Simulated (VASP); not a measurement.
# Cd2SeS (R-3m) in VASP: further runs, part 2 of 2

VASP 6.6.1. The steps go on from the part before.

### Step 4. Single point, PBEsol

The input, INCAR:

```
SYSTEM = Cd2SeS
ALGO = Normal
EDIFF = 1E-6
ENCUT = 520
GGA = PS
ISIF = 2
ISMEAR = 1
LASPH = .True.
LCHARG = .False.
LREAL = .False.
LWAVE = .False.
NBANDS = 26
NELM = 100
PREC = Accurate
SIGMA = 0.5
```

The input, KPOINTS:

```
k-points
0
Gamma
  6 6 6
  0 0 0
```

The input, POSCAR:

```
Cd2SeS
1.0
    1.9694779008      1.1370785962      6.4318416944
   -1.9694779008      1.1370785962      6.4318416944
    0.0000000000     -2.2741571924      6.4318416944
S Se Cd
1 1 2
Direct
    1.0000000000      0.0000000000      0.0000000000
    0.5000000000      0.5000000000      0.5000000000
    0.2530031832      0.2530031832      0.2530031832
    0.7469968168      0.7469968168      0.7469968168
```

Potentials or basis: VASP PAW PBE potentials, release 64 (S, Se, Cd).

On the command line:

```console
cat potpaw_PBE.64/S/POTCAR potpaw_PBE.64/Se/POTCAR potpaw_PBE.64/Cd/POTCAR > POTCAR
mpirun -np 1 vasp_std > vasp.out
```

OUTCAR:

```text
SYSTEM = Cd2SeS
   EDIFF = 1E-6
   ENCUT = 520
   GGA = PS
   ISIF = 2
   ISMEAR = 1
   LASPH = .True.
   LREAL = .False.
   NELM = 100
   PREC = Accurate

 ion  position               nearest neighbor table
   1  0.000  0.000  0.000-   4 2.75   4 2.75   3 2.75   3 2.75   4 2.75   3 2.75
   2  0.500  0.500  0.500-   3 2.82   3 2.82   4 2.82   4 2.82   3 2.82   4 2.82
   3  0.253  0.253  0.253-   1 2.75   1 2.75   1 2.75   2 2.82   2 2.82   2 2.82
   4  0.747  0.747  0.747-   1 2.75   1 2.75   1 2.75   2 2.82   2 2.82   2 2.82

  LATTYP: Found a trigonal (rhomboedric) cell.
 ALAT       =     6.8220509026
 COS(alpha) =     0.8333127781

  Lattice vectors:

 A1 = (   1.9694779008,   1.1370785962,   6.4318416944)
 A2 = (  -1.9694779008,   1.1370785962,   6.4318416944)
 A3 = (   0.0000000000,  -2.2741571924,   6.4318416944)

Analysis of symmetry for initial positions (statically):
=====================================================================
 Subroutine PRICEL returns:
 Original cell was already a primitive cell.

 Routine SETGRP: Setting up the symmetry group for a
 trigonal (rhombohedral) supercell.

 Subroutine GETGRP returns: Found 12 space group operations
[... 165 lines left out ...]
  ---------------------------------------------------
  free energy    TOTEN  =       -12.57929987 eV

  energy without entropy =      -12.59747468  energy(sigma->0) =      -12.58535814

 E-fermi :   2.8692     XC(G=0): -10.4945

 val. band max:        2.7444453362   @ k =   0.0000   0.0000   0.0000
 cond. band min:       2.8988480097   @ k =  -0.3333  -0.3333   0.1667
 fundamental gap:      0.1544026734
 Fermi energy:         2.8691784116

 k-point     1 :       0.0000    0.0000    0.0000
  band No.  band energies     occupation
      1     -10.3679      2.00000
      2      -9.2610      2.00000
      3      -5.4125      2.00000
      4      -5.4125      2.00000
      5      -5.3549      2.00000
      6      -5.1303      2.00000
[... 685 lines left out ...]
     25      11.1489     -0.00000
     26      11.8084     -0.00000

 [... further k-points ...]
[... 5 lines left out ...]
  --------------------------------------------------------------------------------------
  -------------------------------------------------------------------------------------
  Total       -1.0177319     -1.0177319     -0.8536984      0.0000000     -0.0000000      0.0000000
  in kB      -18.8675619    -18.8675619    -15.8265713      0.0000000     -0.0000000      0.0000000
  external PRESSURE =     -17.8538984 kB  Pullay stress =       0.0000000 kB

 VOLUME and BASIS-vectors are now :
 -----------------------------------------------------------------------------
  energy-cutoff  :      520.00
  volume of cell :       86.42
      direct lattice vectors                 reciprocal lattice vectors
     1.969477901  1.137078596  6.431841694     0.253874390  0.146574447  0.051825488
    -1.969477901  1.137078596  6.431841694    -0.253874390  0.146574447  0.051825488
     0.000000000 -2.274157192  6.431841694     0.000000000 -0.293148894  0.051825488

 POSITION                                       TOTAL-FORCE (eV/Angst)
 -----------------------------------------------------------------------------------
      0.00000      0.00000      0.00000         0.000000      0.000000     -0.000000
      0.00000      0.00000      9.64776         0.000000      0.000000     -0.000000
      0.00000      0.00000      4.88183         0.000000      0.000000      0.060487
      0.00000      0.00000     14.41370         0.000000     -0.000000     -0.060487
 -----------------------------------------------------------------------------------
    total drift:                               -0.000000     -0.000000      0.000000

  FREE ENERGIE OF THE ION-ELECTRON SYSTEM (eV)
  ---------------------------------------------------
  free  energy   TOTEN  =       -12.5792998650 eV

  energy  without entropy=      -12.5974746796  energy(sigma->0) =      -12.58535814
```

OSZICAR:

```text
N       E                     dE             d eps       ncg     rms          rms(c)
DAV:   1     0.242297327480E+03    0.24230E+03   -0.17609E+04  1664   0.128E+03
DAV:   2    -0.121135309381E+01   -0.24351E+03   -0.23368E+03  1800   0.322E+02
DAV:   3    -0.134341169149E+02   -0.12223E+02   -0.12117E+02  2026   0.718E+01
DAV:   4    -0.135252593281E+02   -0.91142E-01   -0.91040E-01  1814   0.594E+00
DAV:   5    -0.135259243678E+02   -0.66504E-03   -0.66501E-03  1956   0.527E-01    0.903E+00
DAV:   6    -0.126176932870E+02    0.90823E+00   -0.16450E+00  1966   0.139E+01    0.762E+00
DAV:   7    -0.125862517409E+02    0.31442E-01   -0.46469E-01  1792   0.376E+00    0.371E+00
DAV:   8    -0.125808834819E+02    0.53683E-02   -0.50707E-02  1806   0.230E+00    0.354E-01
DAV:   9    -0.125793142708E+02    0.15692E-02   -0.88158E-03  1914   0.104E+00    0.813E-02
DAV:  10    -0.125792779309E+02    0.36340E-04   -0.73413E-04  1774   0.235E-01    0.574E-02
DAV:  11    -0.125792929783E+02   -0.15047E-04   -0.68370E-05  1846   0.486E-02    0.346E-02
DAV:  12    -0.125793010828E+02   -0.81045E-05   -0.14155E-05  1786   0.385E-02    0.794E-03
DAV:  13    -0.125792998323E+02    0.12505E-05   -0.32826E-06  1512   0.194E-02    0.461E-03
DAV:  14    -0.125792998650E+02   -0.32776E-07   -0.12759E-06  1064   0.560E-03
   1 F= -.12579300E+02 E0= -.12585358E+02  d E =0.181748E-01
```

It took 6.3 min on 1 thread of Intel Xeon 8259CL, shared host; peak memory 0.43 GiB.

What came out:

- Free energy: -12.5793 eV
- Pressure: -1.8 GPa
- Largest force: 0.060 eV/Å
- Band gap on the k mesh: zero (bands 18 and 19 overlap by 0.10 eV)

Forces in eV/Å, atoms in the order of the input:
```
S    0.000  0.000  0.000
Se   0.000  0.000  0.000
Cd   0.000  0.000  0.060
Cd   0.000  0.000 -0.060
```

Caveat: semilocal functionals underestimate gaps, and a narrow one can read as zero; the PAW data sets were made with another functional, which shifts forces and pressure a little.

### Step 5. Single point, PBEsol, collinear spin, zero start

The input, INCAR:

```
ALGO     = Normal         # electronic algorithm
EDIFF    = 1E-7           # SCF threshold, eV
ENCUT    = 520            # plane-wave cutoff, eV
GGA      = PS             # functional
ISIF     = 2              # what is computed and relaxed
ISMEAR   = -1             # smearing method
ISPIN    = 2              # spin polarisation
LASPH    = True           # aspherical terms in the spheres
LCHARG   = False          # write CHGCAR
LORBIT   = 11             # projections on sites
LREAL    = False          # projectors in reciprocal space
LWAVE    = False          # write WAVECAR
MAGMOM   = 0 0 0 0        # initial moments
NBANDS   = 30             # bands
NELM     = 150            # most SCF steps
PREC     = Accurate       # precision mode
SIGMA    = 0.02           # smearing width, eV
```

The input, KPOINTS:

```
k-points
0
Gamma
  6 6 6
```

POSCAR is that of step 4.

Potentials or basis: VASP PAW PBE potentials, release 64 (S, Se, Cd).

On the command line:

```console
cat potpaw_PBE.64/S/POTCAR potpaw_PBE.64/Se/POTCAR potpaw_PBE.64/Cd/POTCAR > POTCAR
mpirun -np 1 vasp_std > vasp.out
```

OUTCAR:

```text
EDIFF = 1E-7
   ENCUT = 520
   GGA = PS
   ISIF = 2
   ISMEAR = -1
   ISPIN = 2
   LASPH = True
   LORBIT = 11
   LREAL = False
   NELM = 150
   PREC = Accurate

 ion  position               nearest neighbor table
   1  0.000  0.000  0.000-   4 2.75   4 2.75   3 2.75   3 2.75   4 2.75   3 2.75
   2  0.500  0.500  0.500-   3 2.82   3 2.82   4 2.82   4 2.82   3 2.82   4 2.82
   3  0.253  0.253  0.253-   1 2.75   1 2.75   1 2.75   2 2.82   2 2.82   2 2.82
   4  0.747  0.747  0.747-   1 2.75   1 2.75   1 2.75   2 2.82   2 2.82   2 2.82

  LATTYP: Found a trigonal (rhomboedric) cell.
 ALAT       =     6.8220509026
 COS(alpha) =     0.8333127781

  Lattice vectors:

 A1 = (   1.9694779008,   1.1370785962,   6.4318416944)
 A2 = (  -1.9694779008,   1.1370785962,   6.4318416944)
 A3 = (   0.0000000000,  -2.2741571924,   6.4318416944)

Analysis of symmetry for initial positions (statically):
=====================================================================
 Subroutine PRICEL returns:
[... 1785 lines left out ...]
     29      15.7538      0.00000
     30      16.1426      0.00000

 [... further k-points ...]
[... 5 lines left out ...]
  --------------------------------------------------------------------------------------
  -------------------------------------------------------------------------------------
  Total       -0.9639986     -0.9639986     -0.9069091      0.0000000     -0.0000000     -0.0000000
  in kB      -17.8714090    -17.8714090    -16.8130365      0.0000000     -0.0000000     -0.0000000
  external PRESSURE =     -17.5186182 kB  Pullay stress =       0.0000000 kB

 VOLUME and BASIS-vectors are now :
 -----------------------------------------------------------------------------
  energy-cutoff  :      520.00
  volume of cell :       86.42
      direct lattice vectors                 reciprocal lattice vectors
     1.969477901  1.137078596  6.431841694     0.253874390  0.146574447  0.051825488
    -1.969477901  1.137078596  6.431841694    -0.253874390  0.146574447  0.051825488
     0.000000000 -2.274157192  6.431841694     0.000000000 -0.293148894  0.051825488

 POSITION                                       TOTAL-FORCE (eV/Angst)
 -----------------------------------------------------------------------------------
      0.00000      0.00000      0.00000        -0.000000     -0.000000      0.000000
      0.00000      0.00000      9.64776         0.000000      0.000000      0.000000
      0.00000      0.00000      4.88183        -0.000000     -0.000000      0.042788
      0.00000      0.00000     14.41370        -0.000000     -0.000000     -0.042788
 -----------------------------------------------------------------------------------
    total drift:                               -0.000000     -0.000000      0.000000

  FREE ENERGIE OF THE ION-ELECTRON SYSTEM (eV)
  ---------------------------------------------------
  free  energy   TOTEN  =       -12.5868552010 eV

  energy  without entropy=      -12.5855458196  energy(sigma->0) =      -12.58620051

 total charge

# of ion       s       p       d       tot
------------------------------------------
    1        1.336   2.330   0.000   3.666
    2        1.462   2.353   0.022   3.836
    3        0.397   0.251   9.570  10.218
    4        0.397   0.251   9.570  10.218
--------------------------------------------------
tot          3.592   5.183  19.162  27.937

 magnetization (x)

# of ion       s       p       d       tot
------------------------------------------
    1        0.000   0.000   0.000   0.000
    2        0.000  -0.000  -0.000  -0.000
    3        0.000   0.000  -0.000  -0.000
    4        0.000   0.000  -0.000  -0.000
--------------------------------------------------
tot          0.000   0.000  -0.000  -0.000
```

OSZICAR:

```text
N       E                     dE             d eps       ncg     rms          rms(c)
DAV:   1     0.244302936343E+03    0.24430E+03   -0.17306E+04  3840   0.111E+03
DAV:   2    -0.132545000658E+01   -0.24563E+03   -0.23223E+03  4226   0.291E+02
DAV:   3    -0.134666260253E+02   -0.12141E+02   -0.12047E+02  4630   0.652E+01
DAV:   4    -0.135414580624E+02   -0.74832E-01   -0.74799E-01  4268   0.511E+00
DAV:   5    -0.135419537340E+02   -0.49567E-03   -0.49566E-03  4556   0.420E-01    0.904E+00
DAV:   6    -0.126304338909E+02    0.91152E+00   -0.13244E+00  4694   0.120E+01    0.766E+00
DAV:   7    -0.125934343668E+02    0.37000E-01   -0.40408E-01  4462   0.316E+00    0.371E+00
DAV:   8    -0.125878911422E+02    0.55432E-02   -0.39621E-02  4322   0.182E+00    0.337E-01
DAV:   9    -0.125868607090E+02    0.10304E-02   -0.54426E-03  4522   0.753E-01    0.860E-02
DAV:  10    -0.125868377079E+02    0.23001E-04   -0.50752E-04  4336   0.172E-01    0.598E-02
DAV:  11    -0.125868492219E+02   -0.11514E-04   -0.76659E-05  4440   0.493E-02    0.364E-02
DAV:  12    -0.125868561495E+02   -0.69276E-05   -0.91014E-06  4596   0.232E-02    0.129E-02
DAV:  13    -0.125868554307E+02    0.71875E-06   -0.13098E-06  4374   0.723E-03    0.632E-03
DAV:  14    -0.125868551945E+02    0.23623E-06   -0.94952E-07  4488   0.599E-03    0.254E-03
DAV:  15    -0.125868552010E+02   -0.65270E-08   -0.22705E-07  3502   0.256E-03
   1 F= -.12586855E+02 E0= -.12586201E+02  d E =-.130938E-02  mag=     0.0000
```

stdout:

```text
POSCAR found type information on POSCAR S SeCd
 POSCAR found :  3 types and       4 ions
 scaLAPACK will be used
 -----------------------------------------------------------------------------
|                                                                             |
|                                                                             |
|     You enforced a specific xc type in the INCAR file but a different       |
|     I HOPE YOU KNOW WHAT YOU ARE DOING!                                     |
|                                                                             |
 -----------------------------------------------------------------------------

 LDA part: xc-table for (Slater+PW92), standard interpolation
 POSCAR, INCAR and KPOINTS ok, starting setup
 FFT: planning ... GRIDC
 FFT: planning ... GRID_SOFT
 FFT: planning ... GRID
 WAVECAR not read
 entering main loop
```

Run time: 15 min. Hardware: 1 thread of Intel Xeon 8259CL, shared host; peak memory 0.56 GiB.

Results:

```
Free energy                                           : -12.5869 eV
Pressure                                              : -1.8 GPa
Largest force                                         : 0.043 eV/Å
Band gap on the k mesh                                : zero (filled and empty bands overlap)
Net moment                                            : 0.00 μB per cell
Valence electrons inside the program's atomic spheres : S 3.67; Se 3.84; Cd 10.22
```

Forces in eV/Å, atoms in the order of the input:
```
S    0.000  0.000  0.000
Se   0.000  0.000  0.000
Cd   0.000  0.000  0.043
Cd   0.000  0.000 -0.043
```

Stress tensor (GPa, compression positive):
```
-1.79  0.00  0.00
 0.00 -1.79  0.00
 0.00  0.00 -1.68
```

Caveat: semilocal functionals underestimate gaps, and a narrow one can read as zero; the PAW data sets were made with another functional, which shifts forces and pressure a little.

### Step 6. The runs side by side

| level | potentials or basis | spin | smearing | gap on the mesh (eV) | pressure (GPa) | largest force (eV/Å) |
| --- | --- | --- | --- | --- | --- | --- |
| PBEsol | VASP PAW PBE potentials, release 64 (S, Se, Cd) | off | methfessel-paxton 0.05 eV | none | -1.8 | 0.05 |
| LDA | VASP PAW LDA potentials, release 64 (S, Se, Cd) | off | fermi-dirac 0.02 eV | none | -4.1 | 0.04 |
| PBEsol | VASP PAW PBE potentials, release 64 (S, Se, Cd) | off | methfessel-paxton 0.5 eV | none | -1.8 | 0.06 |
| PBEsol | VASP PAW PBE potentials, release 64 (S, Se, Cd) | collinear, zero start | fermi-dirac 0.02 eV | none | -1.8 | 0.04 |

Alike in all rows: task single point; cell as given; k mesh 6 × 6 × 6; cutoff (eV) 520.

Caveats: semilocal functionals underestimate gaps, and a narrow one can read as zero; the PAW data sets were made with another functional, which shifts forces and pressure a little (at least some runs); the cell stands under tension (at least some runs).

Absolute energies hang on the potentials; compare differences alone.

The gap in the log of VASP goes by the Fermi energy; the results here count the filled bands.